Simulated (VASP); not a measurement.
Wanted: the native input for a VASP 6.6.1 run.

```yaml
Task: single point
Functional: PBE
Potentials_or_basis: VASP PAW PBE potentials, release 64 (Sc_sv, Si, Ru_pv)
Cutoff: 400 eV
k_mesh: 1 × 1 × 1, shifted
Occupations: fermi-dirac, width 0.1896 eV
Spin: no spin polarisation
Dipole_correction: no
Further_INCAR_settings: ALGO = Normal; EDIFF = 1e-06; NBANDS = 104; ISYM = 0
```

The structure of Sc2Si2Ru lies in POSCAR:

```
Sc2Si2Ru
1.0
    7.1532990000      0.1894690000     -0.0642930000
    0.1894690000      7.2287690000      0.1340270000
   -0.0642930000      0.1340270000      6.9630970000
Sc Si Ru
8 8 4
Direct
    0.8682272886      0.3823840368      0.1178715666
    0.6064876565      0.0700568452      0.1691497910
    0.8220378287      0.7173220760      0.3542325710
    0.1455188998      0.8761673500      0.6294425836
    0.3991185992      0.5136071285      0.2088766406
    0.4683521547      0.2386028376      0.7085661082
    0.1074326158      0.4455752334      0.5436099847
    0.0993673787      0.9784354348      0.0889016570
    0.4370683797      0.8430769253      0.4137580399
    0.1552678785      0.2791196822     -0.0540947420
    0.2100754452      0.6105057300      0.8971798223
    0.8346175175      0.5467123384      0.7352074586
    0.4595471340      0.8843045818      0.8580772282
   -0.0632387549      0.0565666422      0.4149581333
    0.7481842333      0.7496578672      0.9613714435
    0.8269430078      0.1703807171      0.8065023409
    0.7658631614      0.3491823067      0.4785187946
    0.2409931107      0.1238962540      0.3238964970
    0.5208674036      0.6184127437      0.6934864074
    0.7071630887      0.9187182064      0.6106517820
```

One way to write it, as run:

INCAR

```
SYSTEM = Sc2Si2Ru
PREC     = Accurate       ! precision mode
ENCUT    = 400            ! plane-wave cutoff, eV
EDIFF    = 1E-6           ! SCF threshold, eV
ISMEAR   = -1             ! smearing method
SIGMA    = 0.1896         ! smearing width, eV
LREAL    = .FALSE.        ! projectors in reciprocal space
LASPH    = .TRUE.         ! aspherical terms in the spheres
NELM     = 120            ! most SCF steps
ALGO     = Normal         ! electronic algorithm
ISIF     = 2              ! what is computed and relaxed
LWAVE    = .FALSE.        ! write WAVECAR
LCHARG   = .TRUE.         ! write CHGCAR
GGA      = PE             ! functional
LELF     = .TRUE.         ! ELF
LVHAR    = .TRUE.       
NBANDS   = 104            ! bands
ISYM     = 0            
GGA_COMPAT= .FALSE.
```

KPOINTS

```
Automatic mesh
0
Gamma
  1 1 1
  0.25 0.25 0.25
```

Potentials or basis: VASP PAW PBE potentials, release 64 (Sc_sv, Si, Ru_pv).

Launch:

```sh
$ cat potpaw_PBE.64/Sc_sv/POTCAR potpaw_PBE.64/Si/POTCAR potpaw_PBE.64/Ru_pv/POTCAR > POTCAR
$ mpirun -np 1 vasp_std > vasp.out
```

It gave:

```
Pressure      : 4.7 GPa
Largest force : 4.614 eV/Å
```

Caveat: the k points lie up to 0.90 Å⁻¹ apart, too coarse for converged energies, forces and pressures; the atoms stand as in a frame of molecular dynamics.

It took 95 s on 1 thread of Intel Xeon 8481C, with other jobs on the host, peak memory 0.32 GiB.
